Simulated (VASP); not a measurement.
```yaml
crystal:
  lattice:
    - [3.73414, 0.00000, 0.00000]
    - [0.00000, 3.73414, 0.00000]
    - [0.00000, 0.00000, 6.16251]
  atoms:
    - { symbol: Bi, position: [0.00000, 0.50000, 0.78941] }
    - { symbol: Bi, position: [0.50000, 0.00000, 0.21059] }
    - { symbol: O, position: [0.00000, 0.00000, 0.00000] }
    - { symbol: O, position: [0.50000, 0.50000, 0.00000] }
    - { symbol: F, position: [0.50000, 0.00000, 0.64985] }
    - { symbol: F, position: [0.00000, 0.50000, 0.35015] }
```

Level of theory: PBEsol GGA, VASP's PBE PAW potentials (set 64) (plane waves; VASP). Run with 520 eV cut-off, 8×8×5 Γ-centred mesh, Gaussian smearing of 0.010 eV, potentials Bi_d O F.

Problem. Give the direction-averaged independent-particle dielectric function (no local fields, no excitons; a broadening of 0.1 eV leaves a tail below the gap, and fine structure carries the noise of the k-mesh).

Solution. 
| ħω (eV) | ε₁ | ε₂ |
|---|---|---|
| 0.00 | 5.45 | 0.00 |
| 0.40 | 5.46 | 0.01 |
| 0.90 | 5.53 | 0.02 |
| 1.40 | 5.66 | 0.03 |
| 1.90 | 5.87 | 0.05 |
| 2.40 | 6.18 | 0.08 |
| 2.90 | 6.66 | 0.12 |
| 3.40 | 7.45 | 0.23 |
| 3.80 | 8.55 | 0.49 |
| 4.30 | 11.87 | 2.97 |
| 4.80 | 8.10 | 8.48 |
| 5.30 | 5.35 | 5.30 |
| 5.80 | 6.52 | 7.58 |
| 6.30 | 4.05 | 6.61 |
| 6.80 | 3.46 | 8.99 |
| 7.30 | 0.35 | 6.98 |
| 7.70 | 0.09 | 5.96 |
| 8.20 | -0.76 | 7.50 |
| 8.70 | -1.98 | 4.82 |
| 9.20 | -2.11 | 3.15 |
| 9.70 | -1.92 | 2.29 |
| 10.20 | -1.08 | 1.38 |
| 10.70 | -0.56 | 0.98 |
| 11.20 | 0.07 | 0.73 |
ε₂ peaks at 4.9 eV (height 9.0), 5.9 eV (height 8.4), 6.8 eV (height 9.0), 8.2 eV (height 7.5); ε₁(0) averages 5.44, so the electronic refractive index below the gap tends to √5.44 = 2.33.

The structure comes from a computed database's BiOF entry (P4/nmm); how it stands against other phases isn't given here. It was relaxed first.
